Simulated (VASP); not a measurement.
```yaml
crystal:
  lattice:
    - [0.00000, 2.27941, 2.27941]
    - [2.27941, 0.00000, 2.27941]
    - [2.27941, 2.27941, 0.00000]
  atoms:
    - { symbol: O, position: [0.25000, 0.25000, 0.25000] }
    - { symbol: Zn, position: [0.00000, 0.00000, 0.00000] }
```

Computed with PBEsol GGA, VASP's PBE PAW potentials (set 64) (plane waves; VASP 6.6.1). Run with 520 eV cut-off, Gaussian smearing of 0.050 eV, potentials O Zn.

Problem. Give the energies of bands 2 to 10 at the high-symmetry points, in eV from the valence-band maximum.

Solution. 
```json
[
 {"band": "2", "Γ": "-5.79", "X": "-6.32", "U": "-5.97", "L": "-5.78", "W": "-5.81"},
 {"band": "3", "Γ": "-5.79", "X": "-4.90", "U": "-5.11", "L": "-5.53", "W": "-5.09"},
 {"band": "4", "Γ": "-5.79", "X": "-4.90", "U": "-4.75", "L": "-5.53", "W": "-4.99"},
 {"band": "5", "Γ": "-4.45", "X": "-4.44", "U": "-4.38", "L": "-4.36", "W": "-4.45"},
 {"band": "6", "Γ": "-4.45", "X": "-4.29", "U": "-4.25", "L": "-4.36", "W": "-3.94"},
 {"band": "7", "Γ": "0.00", "X": "-3.25", "U": "-4.02", "L": "-4.11", "W": "-3.73"},
 {"band": "8", "Γ": "0.00", "X": "-2.27", "U": "-2.71", "L": "-0.82", "W": "-3.08"},
 {"band": "9", "Γ": "0.00", "X": "-2.27", "U": "-1.75", "L": "-0.82", "W": "-2.13"},
 {"band": "10", "Γ": "0.58", "X": "5.09", "U": "6.53", "L": "5.38", "W": "7.10"}
]
```

The gap is direct, 0.58 eV, from the valence maximum at Γ to the conduction minimum at Γ.

The structure comes from a measured ZnO entry (F-43m) of the Crystallography Open Database, whose conditions weren't checked. It was relaxed first.
